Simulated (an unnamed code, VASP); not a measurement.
## SiC (SiC, wurtzite, strained to SiC (10-10)): VASP beside the unnamed code

Aim: how closely do two programs agree when they are given the same cell, functional and k mesh? The cell is taken from a series of runs on this material, whose earlier steps may have relaxed, scaled, displaced or heated it; both programs get it as it stands.

Method: plane waves, with VASP 6.6.1 beside it; PBE0, in the unnamed code.

## Step 1: Set-up

The structure is orthorhombic, space group Cmc2_1 (No. 36). The conventional cell has a = 3.079 Å, b = 5.362 Å, c = 5.053 Å, α = 90.00°, β = 90.00°, γ = 90.00°. Nearest to Si lie 4 C at 1.89 to 1.90 Å. Nearest to C lie 4 Si at 1.89 to 1.90 Å. Farther neighbours are not listed.

As a file:

```cif
data_structure
_symmetry_space_group_name_H-M 'P 1'
_symmetry_Int_Tables_number 1
_cell_length_a 3.0790
_cell_length_b 5.0530
_cell_length_c 5.3621
_cell_angle_alpha 90.000
_cell_angle_beta 90.000
_cell_angle_gamma 90.000
_cell_volume 83.42
loop_
_atom_site_label
_atom_site_type_symbol
_atom_site_fract_x
_atom_site_fract_y
_atom_site_fract_z
_atom_site_occupancy
Si1 Si 0.00000 0.99944 0.99995 1
Si2 Si 0.50000 0.49944 0.16671 1
Si3 Si 0.50000 0.99944 0.49995 1
Si4 Si 0.00000 0.49944 0.66671 1
C5 C 0.00000 0.37556 0.99956 1
C6 C 0.50000 0.87556 0.16711 1
C7 C 0.50000 0.37556 0.49956 1
C8 C 0.00000 0.87556 0.66711 1
```

## Step 2: unnamed code: single point, PBE0

The unnamed code runs on its default PAW (the set named soft_2) files.

A single point takes one fixed geometry, so differences don't come from the geometry; what else differs is listed under the comparison.

input.yaml reads:

```yaml
crystal:
  lattice:
    - [3.079, 0.0, 0.0]
    - [0.0, 5.053, 0.0]
    - [0.0, 0.0, 5.3620743329]
  atoms:
    - { symbol: Si, position: [0.0, -0.0005561029, -4.53419e-05] }
    - { symbol: C, position: [0.0, 0.3755561029, -0.0004398617] }
    - { symbol: Si, position: [0.5, 0.4994438971, 0.1667120086] }
    - { symbol: C, position: [0.5, 0.8755561029, 0.1671065284] }
    - { symbol: Si, position: [0.5, -0.0005561029, 0.4999546581] }
    - { symbol: C, position: [0.5, 0.3755561029, 0.4995601383] }
    - { symbol: Si, position: [0.0, 0.4994438971, 0.6667120086] }
    - { symbol: C, position: [0.0, 0.8755561029, 0.6671065284] }
hamiltonian:
  xc: pbe0
  pseudopotentials: { kind: paw, frozen_core: stored }
kpoints:
  mp_grid: { grid: [8, 6, 4] }
scf:
  occupations: { method: fixed }
  convergence: { dr2_threshold: 1.0e-09 }
output:
  eigenvalues: true
checkpoint:
  write: pbe0.b.run
  compress: false
  write_wavefunctions: false
```

On the command line:

```bash
dft run input.yaml --threads 4 --pin off --max-ram 8192MiB --backend cpu --events-out ev --progress --plain --runs-dir out
```

Numbers of over 12 decimals in the logs are rounded to 6 here.

What it wrote:

```text
Engine: dft, aarch64-unknown-linux-gnu
Pseudopotentials: kind: paw
Pseudopotential: Si, paw, valence charge 4, recommended cutoff 420 eV (normal), Si.paw
Pseudopotential: C, paw, valence charge 4, recommended cutoff 420 eV (normal), C.paw
Functional definition: PBE0
  parameter a = 0.25
  parameter kappa = 0.804
  parameter beta = 0.066725
  exchange = (1 - a)*pbe_x(kappa = kappa, mu = beta*pi^2/3) + a*exact_x
  correlation = pbe_c(beta = beta)
davidson cushion auto → on  (no smearing: the cushion is to keep the highest requested band from converging to the state above it; pin scf.eigensolver.cushion to override)
Crystal: 8 atoms, lattice volume = 83.424 Å³
Basis set: ecut = 420 eV, 1619 PW (Γ)
Bands: 24, of which v1, the nominal top of the filled ones, is band 16 counted from 1 (15 counted from 0)
Symmetry: 8 space group operations
Space group: Cmc21 (ITA 36), of the structure as read, at distance tolerance 4.4e-5 Å
k-points: 60 of 192 (time reversal used)
Non-local potential: Si, projectors of the file, l = 0: 2, l = 1: 2, l = 2: 2
Non-local potential: C, projectors of the file, l = 0: 2, l = 1: 2, l = 2: 1
PAW form: soft (Blöchl's): semilocal exchange-correlation on the pseudo side does not see the compensation charge
PAW frozen core: Si, as the file was generated: the input asks for it (`frozen_core: stored`)
PAW frozen core: C, as the file was generated: the input asks for it (`frozen_core: stored`)
PAW one-centre angular grid: Si, 110 points (default); XC on 64 Gauss nodes
PAW one-centre angular grid: C, 110 points (default); XC on 64 Gauss nodes
Initial density: superposition of atomic densities (neutral atoms: chi_scale 0, normalization atom), corrected by the library's trained network
Initial wavefunctions: pseudopotential atomic-orbital guess
Functional: x = pbe(κ = 0.804, μ = 0.219515), c = pbe(β = 0.066725), warm-up for x = 0.75 pbe(κ = 0.804, μ = 0.219515) + 0.25 exact, c = pbe(β = 0.066725)
SCF iter   1: F=—  HF=-3548.612591 eV  |F-HF|=—  |Δ(HF+E_count)|=         —  Δρ=2.46e-3  dr2=5.33e-3  ethr=1.77e-3  ⟨swp⟩=8.5  Hψ=7850  notcnv=0
preconditioner: auto → none  [insulator: Δε(μ)=2.322 eV  Ē_g=11.845 eV  n_scr=10 (ndim 8)  ℏωp=23.0 eV  f_vac=0.000]
iter 2 solved again at ethr=9.23e-7 eV; its pass at ethr=1.66e-5 eV (dr2=2.95e-4 eV) is discarded
SCF iter   2: F=-3548.612109 eV  HF=-3548.612018 eV  |F-HF|=9.15e-5  |Δ(HF+E_count)|=   5.74e-4  Δρ=8.46e-4  dr2=3.01e-4  ethr=9.23e-7  ⟨swp⟩=2.9  Hψ=8037  notcnv=0  defer=2
SCF 1 stopped early in 2 iterations: F = -3548.612109 eV  dr2 = 3.01e-4
  greatest PAW one-centre occupation: 0.644 electrons in one spin orbital (limit 2), on the C atom at site 7 (counted from 0), in its partial waves of l = 0
Initial density: handed on by an earlier stage of this run
Initial wavefunctions: those handed on with the density
Functional: x = 0.75 pbe(κ = 0.804, μ = 0.219515) + 0.25 exact, c = pbe(β = 0.066725)
Frozen-core exchange: fock
SCF iter   1: F=—  HF=-3552.060124 eV  |F-HF|=—  |Δ(HF+E_count)|=         —  Δρ=5.21e-3  dr2=1.41e-2  ethr=9.41e-6  ⟨swp⟩=7.5  Hψ=7323  notcnv=0
preconditioner: auto → none  [insulator: Δε(μ)=3.922 eV  Ē_g=14.400 eV  n_scr=10 (ndim 8)  ℏωp=23.0 eV  f_vac=0.000]
SCF iter   2: F=—  HF=-3552.054622 eV  |F-HF|=—  |Δ(HF+E_count)|=   5.50e-3  Δρ=2.44e-3  dr2=3.98e-3  ethr=9.41e-6  ⟨swp⟩=3.0  Hψ=4184  notcnv=0
SCF iter   3: F=—  HF=-3552.068240 eV  |F-HF|=—  |Δ(HF+E_count)|=   1.36e-2  Δρ=8.88e-4  dr2=7.22e-4  ethr=7.30e-6  ⟨swp⟩=3.8  Hψ=4476  notcnv=0
SCF iter   4: F=—  HF=-3552.068026 eV  |F-HF|=—  |Δ(HF+E_count)|=   2.14e-4  Δρ=2.35e-4  dr2=8.10e-5  ethr=2.06e-6  ⟨swp⟩=3.0  Hψ=4155  notcnv=0
SCF iter   5: F=—  HF=-3552.068303 eV  |F-HF|=—  |Δ(HF+E_count)|=   2.76e-4  Δρ=1.54e-4  dr2=1.90e-5  ethr=1.38e-7  ⟨swp⟩=4.5  Hψ=4975  notcnv=0
SCF iter   6: F=-3552.068297 eV  HF=-3552.068298 eV  |F-HF|=5.67e-7  |Δ(HF+E_count)|=   5.18e-6  Δρ=3.69e-5  dr2=3.01e-6  ethr=5.33e-8  ⟨swp⟩=2.0  Hψ=3180  notcnv=0
SCF 2 stopped early in 6 iterations: F = -3552.068297 eV  dr2 = 3.01e-6
  greatest PAW one-centre occupation: 0.645 electrons in one spin orbital (limit 2), on the C atom at site 7 (counted from 0), in its partial waves of l = 0
hybrid outer 1: dexx = +1.594e-2 eV, tail = 1.87e-5 eV
Frozen-core exchange: fock
SCF iter   1: F=—  HF=-3552.068234 eV  |F-HF|=—  |Δ(HF+E_count)|=         —  Δρ=2.59e-5  dr2=5.05e-7  ethr=2.92e-7  ⟨swp⟩=3.2  Hψ=3396  notcnv=0
preconditioner: auto → none  [insulator: Δε(μ)=3.958 eV  Ē_g=14.411 eV  n_scr=10 (ndim 8)  ℏωp=23.0 eV  f_vac=0.000]
iter 2 solved again at ethr=5.22e-11 eV; its pass at ethr=1.51e-9 eV (dr2=1.67e-8 eV) is discarded
SCF iter   2: F=—  HF=-3552.068234 eV  |F-HF|=—  |Δ(HF+E_count)|=   1.62e-8  Δρ=9.09e-6  dr2=3.49e-8  ethr=5.22e-11  ⟨swp⟩=2.6  Hψ=8163  notcnv=0  defer=7
SCF iter   3: F=—  HF=-3552.068234 eV  |F-HF|=—  |Δ(HF+E_count)|=   1.21e-7  Δρ=2.20e-6  dr2=4.09e-9  ethr=5.18e-11  ⟨swp⟩=5.4  Hψ=4938  notcnv=0  defer=48
SCF iter   4: F=-3552.068234 eV  HF=-3552.068234 eV  |F-HF|=2.00e-11  |Δ(HF+E_count)|=  7.78e-10  Δρ=4.77e-7  dr2=2.63e-10  ethr=8.84e-12  ⟨swp⟩=2.5  Hψ=3244  notcnv=0  defer=6
SCF 3 converged in 4 iterations: F = -3552.068234 eV  dr2 = 2.63e-10
hybrid outer 2: dexx = +2.015e-7 eV, tail = 4.62e-9 eV, Δε = 1.11e-3 eV (about 2.20e-5 eV left of the loop's levels)
hybrid SCF converged: 2 outer / 10 inner (+2 warm-up), last move |dexx| = 2.02e-7 eV, tail = 4.62e-9 eV
Stability not checked: this state was not tested for a lower state beside it, because the functional holds exact exchange (a hybrid, or Hartree-Fock), whose exchange loop this test does not read (fock_operator; see scf.lower_state_search)
Free energy (F): -3552.068234 eV
Frozen-core exchange: fock
Harris-Foulkes:  -3552.068234 eV  (|F-HF|=2.00e-11)
Internal energy: -3552.068234 eV  (E = F + TS)
E sigma→0 (E₀):  -3552.068234 eV
Fermi energy:    8.574815 eV
--- Per-component energies (eV) ---
  E_band       = 60.841801
  E_kinetic    = 541.556872
  E_local      = -419.190185  (includes V_loc(G=0)·N_el)
  E_nonlocal   = 201.782229
  E_hartree    = 130.827743
  E_xc         = -327.114392
  E_vxc        = -339.794185  (∫ρ·V_xc dr)
  E_exx        = -73.843532  (= α·E_x^exact, valence–valence)
  E_paw        = -2471.618441  (= ΣΔE_a)
  E_vpaw       = -37.481129  (= ΣTr[D̂ρ^β])
  E_aug_tail   = 0.000049  (compensation charges beyond the density's cutoff)
  E_ewald      = -1134.468578
  E_smearing   = -0.000000  (= −TS)
  E_closure    = -0.000000  (closes the sum)
  Σ components = -3552.068234   (vs F -3552.068234, Δ=-4.55e-13)
--- Band table (eV; the first three rows and the last of 60) ---
  k-point 0: bands = [... 12 lower, 7.2842, 8.4632, 8.5285, 8.5748, 13.0536, 14.5993, 15.1204, 16.7089, ... 4 higher]
  k-point 1: bands = [... 12 lower, 7.4620, 7.4702, 8.2474, 8.4018, 13.4066, 14.9876, 15.6099, 16.8444, ... 4 higher]
  k-point 2: bands = [... 12 lower, 7.4605, 7.4605, 7.9206, 7.9206, 14.3844, 14.3844, 16.3023, 16.3023, ... 4 higher]
  k-point 59: bands = [... 12 lower, 6.0302, 6.0302, 6.0302, 6.0302, 13.5331, 13.5331, 13.5331, 13.5331, ... 4 higher]
```

Elapsed: 45 s, on 4 threads of Arm Neoverse V1, shared host; peak memory 3.9 GiB.

## Step 3: VASP: single point, PBE0

The same cell, functional and mesh now go to VASP, with its own data sets.

Lines of VASP's logs that name or quote its potential files are left out.

The run reads the wave functions of an earlier VASP run, which isn't shown here.

INCAR reads:

```
SYSTEM = SiC
PREC = Accurate
ENCUT = 520
EDIFF = 1E-06
NELM = 100
ISMEAR = 0
SIGMA = 0.01
LREAL = .FALSE.
ALGO = Normal
LHFCALC = .TRUE.
AEXX = 0.25
GGA = PE
LASPH = .TRUE.
NBANDS = 24
PRECFOCK = Fast
LORBIT = 11
LWAVE = .FALSE.
LCHARG = .FALSE.
KPAR = 8
ISIF = 2
```

POSCAR reads:

```
SiC
1.0
    3.0790000000      0.0000000000      0.0000000000
    0.0000000000      5.0530000000      0.0000000000
    0.0000000000      0.0000000000      5.3620743329
Si C
4 4
Direct
    0.0000000000      0.9994438971      0.9999546581
    0.5000000000      0.4994438971      0.1667120086
    0.5000000000      0.9994438971      0.4999546581
    0.0000000000      0.4994438971      0.6667120086
    0.0000000000      0.3755561029      0.9995601383
    0.5000000000      0.8755561029      0.1671065284
    0.5000000000      0.3755561029      0.4995601383
    0.0000000000      0.8755561029      0.6671065284
```

KPOINTS reads:

```
Automatic mesh
0
Gamma
8 6 4
0 0 0
```

Potentials, in the order of the species: Si and C (PBE family, release 64).

On the command line:

```bash
mpirun -np 8 vasp_std
```

What it wrote:

```text
[banner, memory and clock lines left out]
running    8 mpi-ranks, on    1 nodes
 distrk:  each k-point on    1 cores,    8 groups
 distr:  one band on    1 cores,    1 groups

 POSCAR found type information on POSCAR SiC
 POSCAR found :  2 types and       8 ions
|                                                                             |
|           W    W    AA    RRRRR   N    N  II  N    N   GGGG   !!!           |
|           W    W   A  A   R    R  NN   N  II  NN   N  G    G  !!!           |
|           W    W  A    A  R    R  N N  N  II  N N  N  G       !!!           |
|           W WW W  AAAAAA  RRRRR   N  N N  II  N  N N  G  GGG   !            |
|           WW  WW  A    A  R   R   N   NN  II  N   NN  G    G                |
|           W    W  A    A  R    R  N    N  II  N    N   GGGG   !!!           |
|                                                                             |
|     For optimal performance we recommend to set                             |
|       NCORE = 2 up to number-of-cores-per-socket                            |
|     NCORE specifies how many cores store one orbital (NPAR=cpu/NCORE).      |
|     This setting can greatly improve the performance of VASP for DFT.       |
|     The default, NCORE=1 might be grossly inefficient on modern             |
|     multi-core architectures or massively parallel machines. Do your        |
|     Unfortunately you need to use the default for GW and RPA                |
|     calculations (for HF NCORE is supported but not extensively tested      |
|     yet).                                                                   |
|                                                                             |

 LDA part: xc-table for (Slater+PW92), standard interpolation
 found WAVECAR, reading the header
 POSCAR, INCAR and KPOINTS ok, starting setup
 FFT: planning ... GRIDC
 FFT: planning ... GRID_SOFT
 FFT: planning ... GRID
 reading WAVECAR
 the WAVECAR file was read successfully
 initial charge from wavefunction
 entering main loop
       N       E                     dE             d eps       ncg     rms          rms(c)
DAV:   1    -0.738599082251E+02   -0.73860E+02   -0.11634E+00  2880   0.664E+00    0.532E+00
DAV:   2    -0.738726760203E+02   -0.12768E-01   -0.33591E-02  3504   0.108E+00    0.380E+00
DAV:   3    -0.738707869064E+02    0.18891E-02   -0.11884E-03  3560   0.216E-01    0.222E+00
DAV:   4    -0.738700460394E+02    0.74087E-03   -0.34289E-04  3456   0.993E-02    0.128E+00
DAV:   5    -0.738698175245E+02    0.22851E-03   -0.11267E-04  3448   0.566E-02    0.726E-01
DAV:   6    -0.738697429737E+02    0.74551E-04   -0.27065E-05  3456   0.311E-02    0.411E-01
DAV:   7    -0.738697181163E+02    0.24857E-04   -0.82339E-06  3392   0.192E-02    0.233E-01
DAV:   8    -0.738697101951E+02    0.79212E-05   -0.26088E-06  2520   0.115E-02    0.134E-01
DAV:   9    -0.738697078119E+02    0.23832E-05   -0.10912E-06  2152   0.800E-03    0.760E-02
DAV:  10    -0.738697071619E+02    0.65005E-06   -0.30171E-07  1960   0.424E-03
   1 F= -.73869707E+02 E0= -.73869707E+02  d E =-.267014E-12
```

Parts of OUTCAR (step 3):

```text
ion  position               nearest neighbor table
   1  0.000  0.999  1.000-   6 1.89   6 1.89   8 1.89   5 1.90   2 3.09   2 3.09   2 3.09   2 3.09
                             3 3.09   3 3.09   3 3.09   3 3.09   4 3.09   4 3.09
   2  0.500  0.499  0.167-   5 1.89   5 1.89   7 1.89   6 1.90   1 3.09   1 3.09   1 3.09   1 3.09
                             4 3.09   4 3.09   4 3.09   4 3.09   3 3.09   3 3.09
   3  0.500  0.999  0.500-   8 1.89   8 1.89   6 1.89   7 1.90   4 3.09   4 3.09   4 3.09   4 3.09
                             1 3.09   1 3.09   1 3.09   1 3.09   2 3.09   2 3.09
   4  0.000  0.499  0.667-   7 1.89   7 1.89   5 1.89   8 1.90   3 3.09   3 3.09   3 3.09   3 3.09
                             2 3.09   2 3.09   2 3.09   2 3.09   1 3.09   1 3.09
   5  0.000  0.376  1.000-   2 1.89   2 1.89   4 1.89   1 1.90
   6  0.500  0.876  0.167-   1 1.89   1 1.89   3 1.89   2 1.90
   7  0.500  0.376  0.500-   4 1.89   4 1.89   2 1.89   3 1.90
   8  0.000  0.876  0.667-   3 1.89   3 1.89   1 1.89   4 1.90

  LATTYP: Found a simple orthorhombic cell.
 ALAT       =     3.0790000000
 B/A-ratio  =     1.6411172459
 C/A-ratio  =     1.7414986466

 Subroutine GETGRP returns: Found  4 space group operations
 (whereof  2 operations were pure point group operations)

The static configuration has the point symmetry C_1h.
 The point group associated with its full space group is C_2v.

 Found     60 irreducible k-points:

   k-points           NKPTS =     60   k-points in BZ     NKDIM =    192   number of bands    NBANDS=     24

   dimension x,y,z NGX =    24 NGY =   40 NGZ =   40
   dimension x,y,z NGXF=    48 NGYF=   80 NGZF=   80

   ENCUT  =  520.0 eV  38.22 Ry    6.18 a.u.   5.72  9.40  9.97*2*pi/ulx,y,z

   NELECT =      32.0000    total number of electrons

 k-points in reciprocal lattice and weights: Automatic mesh
   0.00000000  0.00000000  0.00000000       0.005
   0.12500000  0.00000000  0.00000000       0.010
   0.25000000  0.00000000  0.00000000       0.010
   0.37500000  0.00000000  0.00000000       0.010
   0.50000000  0.00000000  0.00000000       0.005
   0.00000000  0.16666667  0.00000000       0.010
   0.12500000  0.16666667  0.00000000       0.021
   0.25000000  0.16666667  0.00000000       0.021
   0.37500000  0.16666667  0.00000000       0.021
[...]
0.37500000  0.50000000  0.50000000       0.010
   0.50000000  0.50000000  0.50000000       0.005

  exchange ACFDT corr.  =         0.00000000  see jH, gK, PRB 81, 115126

 average (electrostatic) potential at core
       1 -76.4065       2 -76.4065       3 -76.4065       4 -76.4065       5 -40.6163
       6 -40.6162       7 -40.6163       8 -40.6162

 E-fermi :   7.2534

 k-point     1 :       0.0000    0.0000    0.0000
  band No.  band energies     occupation
    ...
     12       5.7439      2.00000
     13       5.9168      2.00000
     14       7.0985      2.00000
     15       7.1635      2.00000
     16       7.2103      2.00000
     17      11.6990      0.00000
     18      13.2458      0.00000
     19      13.7753      0.00000
     20      15.3662      0.00000
     21      15.7143      0.00000
    ...

 k-point     2 :       0.1250    0.0000    0.0000
  band No.  band energies     occupation
    ...
     12       4.9927      2.00000
     13       5.2442      2.00000
     14       6.4523      2.00000
     15       6.9468      2.00000
     16       6.9913      2.00000
     17      12.5427      0.00000
     18      13.2765      0.00000
     19      14.4151      0.00000
     20      15.0993      0.00000
     21      15.9370      0.00000
    ...

 k-point     3 :       0.2500    0.0000    0.0000
  band No.  band energies     occupation
    ...
     12       3.4448      2.00000
     13       3.8317      2.00000
     14       5.0887      2.00000
     15       6.3153      2.00000
     16       6.4279      2.00000
     17      11.3911      0.00000
     18      14.6856      0.00000
     19      14.7608      0.00000
     20      16.2062      0.00000
     21      16.2975      0.00000
    ...

  Total       -1.5439492     -1.4983930     -2.7380687      0.0000000      0.0000000      0.0000000
  in kB      -29.6518479    -28.7769320    -52.5851479      0.0000000      0.0000000      0.0000000
  external PRESSURE =     -37.0046426 kB  Pullay stress =       0.0000000 kB

  energy-cutoff  :      520.00
  volume of cell :       83.42
      direct lattice vectors                 reciprocal lattice vectors
     3.079000000  0.000000000  0.000000000     0.324780773  0.000000000  0.000000000
     0.000000000  5.053000000  0.000000000     0.000000000  0.197902236  0.000000000
     0.000000000  0.000000000  5.362074333     0.000000000  0.000000000  0.186494990

 POSITION                                       TOTAL-FORCE (eV/Angst)
 -----------------------------------------------------------------------------------
      0.00000      5.05019      5.36183         0.000000     -0.011492      0.002134
      1.53950      2.52369      0.89392         0.000000     -0.011492     -0.002134
      1.53950      5.05019      2.68079         0.000000     -0.011492      0.002134
      0.00000      2.52369      3.57496         0.000000     -0.011492     -0.002134
      0.00000      1.89768      5.35972         0.000000      0.011492      0.002058
      1.53950      4.42418      0.89604         0.000000      0.011492     -0.002058
      1.53950      1.89768      2.67868         0.000000      0.011492      0.002058
      0.00000      4.42418      3.57707         0.000000      0.011492     -0.002058
 -----------------------------------------------------------------------------------
    total drift:                                0.000000      0.000177     -0.000004

  FREE ENERGIE OF THE ION-ELECTRON SYSTEM (eV)
  ---------------------------------------------------
  free  energy   TOTEN  =       -73.8697071619 eV

  energy  without entropy=      -73.8697071619  energy(sigma->0) =      -73.86970716

 total charge
# of ion       s       p       d       tot
------------------------------------------
    1        0.717   0.975   0.000   1.692
    2        0.717   0.975   0.000   1.692
    3        0.717   0.975   0.000   1.692
    4        0.717   0.975   0.000   1.692
    5        0.837   1.707   0.000   2.544
    6        0.837   1.707   0.000   2.544
    7        0.837   1.707   0.000   2.544
    8        0.837   1.707   0.000   2.544
--------------------------------------------------
tot          6.216  10.729   0.000  16.944

[... 3 further parts left out ...]
```

The run ends at a pressure of -3.70 GPa, with forces up to 0.012 eV/Å.

## Step 4: Comparison

Known differences besides the potentials themselves: exact exchange at q = 0 is treated differently, which shows on coarse meshes; fixed occupations in the unnamed code, narrow Gaussian smearing in VASP; the cutoff is 420 eV in the unnamed code and 520 eV in VASP; VASP takes a coarser grid for exact exchange (PRECFOCK = Fast). Total energies have different zeros and are not compared.

Both answers:

```
              quantity  unnamed  VASP  difference
gap on the k mesh (eV)   3.958  3.965      -0.007
```

A gap on the mesh is an upper bound, since the band edges may lie between its points.

## Step 5: What came out

| Property | Result |
| --- | --- |
| difference in gap on the k mesh (single point, PBE0) | -0.0071 eV |

In words: The difference in gap on the k mesh is -0.0071 eV (single point, PBE0), within the 0.08 eV picked in this series as the mark of a large difference. Such differences can come from data sets, numerical settings and the points named under the comparisons, not from the functional's error against experiment.

[Lines on the potential files, build, host, timing and source positions are cut from VASP's logs without a mark.]

[Logs are printed without paths, hosts, clocks, repeated set-up lines and the standing remarks that a program may print on its own settings, such as how far it seeks lower states.]

[Hosts, paths, dates, database ids (printed as entryN), source tags and the programs' standing remarks are cut or masked in the printed files.]

[VASP runs that did not converge can be left out without a line of their own.]
